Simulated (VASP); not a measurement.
These are r2SCAN meta-GGA, VASP's PBE PAW potentials (set 64) (plane waves; VASP 6.6.1) values and carry that method's errors.

VASP ran on this input.

INCAR:
```
! general
SYSTEM =Sn
PREC   =Accurate
ENCUT  =500
LREAL  =.False.
LASPH  =.True.

! electronic loop
EDIFF  =1E-6
NELM   =100
ALGO   =Normal
LMAXMIX=4
LMIXTAU=.True.

! smearing
ISMEAR =0
SIGMA  =0.05

! functional
METAGGA=R2SCAN

! ions
IBRION =2
NSW    =40
ISIF   =3
EDIFFG =-0.02
PSTRESS=300

! output
LWAVE  =.False.
LCHARG =.False.
```

KPOINTS:
```
Automatic mesh
0
Gamma
8 8 8
0 0 0
```

POSCAR:
```
Sn
1.0
  0.0000000000   2.9478156439   2.9478156439
  2.9478156439   0.0000000000   2.9478156439
  2.9478156439   2.9478156439   0.0000000000
Sn
2
Cartesian
  0.0000000000   0.0000000000   0.0000000000
  1.4739078219   1.4739078219   1.4739078219
```

POTCAR, in this order: Sn_d (PBE.64 set). Program: vasp_std.

Output

### OSZICAR
```
       N       E                     dE             d eps       ncg     rms          rms(c)
DAV:   1     0.165828574118E+03    0.16583E+03   -0.15235E+04  1052   0.250E+03
DAV:   2    -0.332339360441E+02   -0.19906E+03   -0.19640E+03  1044   0.455E+02
DAV:   3    -0.517306935462E+02   -0.18497E+02   -0.18360E+02  1160   0.148E+02
DAV:   4    -0.522916364134E+02   -0.56094E+00   -0.55987E+00  1186   0.279E+01
DAV:   5    -0.523138596970E+02   -0.22223E-01   -0.22222E-01  1408   0.510E+00    0.718E+00
DAV:   6    -0.481716987013E+02    0.41422E+01   -0.12915E+00  1270   0.217E+01    0.325E+00
DAV:   7    -0.482310926798E+02   -0.59394E-01   -0.48808E-01  1320   0.102E+01    0.137E+00
DAV:   8    -0.481175116399E+02    0.11358E+00   -0.20791E-01  1080   0.604E+00    0.279E-01
DAV:   9    -0.481258152373E+02   -0.83036E-02   -0.91376E-03  1128   0.987E-01    0.200E-01
DAV:  10    -0.481236173077E+02    0.21979E-02   -0.13265E-03  1280   0.569E-01    0.125E-01
DAV:  11    -0.481320124405E+02   -0.83951E-02   -0.59219E-03  1058   0.853E-01    0.586E-02
DAV:  12    -0.481320662818E+02   -0.53841E-04   -0.45203E-04  1124   0.296E-01    0.262E-02
DAV:  13    -0.481321825930E+02   -0.11631E-03   -0.34133E-05  1270   0.733E-02    0.197E-02
DAV:  14    -0.481322449521E+02   -0.62359E-04   -0.24732E-05  1238   0.809E-02    0.117E-02
DAV:  15    -0.481322881818E+02   -0.43230E-04   -0.83451E-06   844   0.384E-02    0.636E-03
DAV:  16    -0.481322915107E+02   -0.33289E-05   -0.28710E-06   826   0.238E-02    0.368E-03
DAV:  17    -0.481322944095E+02   -0.28988E-05   -0.68338E-07   800   0.980E-03    0.921E-04
DAV:  18    -0.481322943083E+02    0.10119E-06   -0.65838E-08   522   0.395E-03
   1 F= -.38539577E+02 E0= -.38539577E+02  d E =-.385396E+02
```

OUTCAR:
```
------------------------ aborting loop because EDIFF is reached ----------------------------------------
  FORCE on cell =-STRESS in cart. coord.  units (eV):
  Direction    XX          YY          ZZ          XY          YZ          ZX
  --------------------------------------------------------------------------------------
  Total        9.6299250      9.6299250      9.6299250     -0.0000000      0.0000000     -0.0000000
  in kB      301.1636372    301.1636372    301.1636372     -0.0000000      0.0000000     -0.0000000
  external PRESSURE =       1.1636372 kB  Pullay stress =     300.0000000 kB
  volume of cell :       51.23
      direct lattice vectors                 reciprocal lattice vectors
     0.000000000  2.947815644  2.947815644    -0.169617120  0.169617120  0.169617120
     2.947815644  0.000000000  2.947815644     0.169617120 -0.169617120  0.169617120
     2.947815644  2.947815644  0.000000000     0.169617120  0.169617120 -0.169617120
 POSITION                                       TOTAL-FORCE (eV/Angst)
 -----------------------------------------------------------------------------------
      0.00000      0.00000      0.00000         0.000000      0.000000      0.000000
      1.47391      1.47391      1.47391        -0.000000     -0.000000     -0.000000
 -----------------------------------------------------------------------------------
    total drift:                                0.000000     -0.000000      0.000000
  FREE ENERGIE OF THE ION-ELECTRON SYSTEM (eV)
  ---------------------------------------------------
  free  energy   TOTEN  =       -48.1322943083 eV

  energy  without entropy=      -48.1322928468  energy(sigma->0) =      -48.13229358
  enthalpy is  TOTEN    =       -38.5395774498 eV   P V=        9.5927168585

 reached required accuracy - stopping structural energy minimisation
```
(Selected blocks of OUTCAR.)

OUTCAR:
```
 val. band max:        9.2798437560   @ k =   0.0000   0.0000   0.0000

 cond. band min:       9.5199175326   @ k =   0.3750   0.3750   0.0000


 Fermi energy:         9.3965241653

 k-point     1 :       0.0000    0.0000    0.0000
  band No.  band energies     occupation
      1     -14.1167      2.00000
      2     -14.1166      2.00000
      3     -14.1166      2.00000
      4     -14.0008      2.00000
      5     -14.0008      2.00000
      6     -13.3307      2.00000
      7     -13.3307      2.00000
      8     -13.3307      2.00000
      9     -13.2392      2.00000
     10     -13.2392      2.00000
     11      -4.3001      2.00000
     12       9.2798      1.99903
     13       9.2798      1.99903
     14       9.2798      1.99903
     15      11.1612      0.00000
     16      11.3853      0.00000
     17      11.3853      0.00000
     18      11.3853      0.00000

 k-point     2 :       0.1250    0.0000    0.0000
  band No.  band energies     occupation
      1     -14.1428      2.00000
      2     -14.1428      2.00000
      3     -14.1100      2.00000
      4     -13.9632      2.00000
      5     -13.9632      2.00000
      6     -13.3560      2.00000
      7     -13.3559      2.00000
      8     -13.3417      2.00000
      9     -13.2198      2.00000
     10     -13.2198      2.00000
     11      -4.0872      2.00000
     12       7.1058      2.00000
     13       8.7969      2.00000
     14       8.7969      2.00000
     15      10.9956      0.00000
     16      11.9550      0.00000
     17      11.9550      0.00000
     18      13.2202      0.00000

 k-point     3 :       0.2500    0.0000    0.0000
  band No.  band energies     occupation
      1     -14.1743      2.00000
      2     -14.1743      2.00000
      3     -14.0940      2.00000
      4     -13.9074      2.00000
      5     -13.9074      2.00000
      6     -13.3909      2.00000
      7     -13.3909      2.00000
      8     -13.3685      2.00000
      9     -13.1954      2.00000
...
```

Unless said otherwise, spin-orbit coupling is left out, though it shifts the bands of the heavy elements here.

The compound is Sn in the diamond structure, grey tin, stable below 13 °C at ambient pressure only. It was relaxed first under an external pressure of 30 GPa, where this structure is hypothetical: real tin takes denser, metallic structures there.
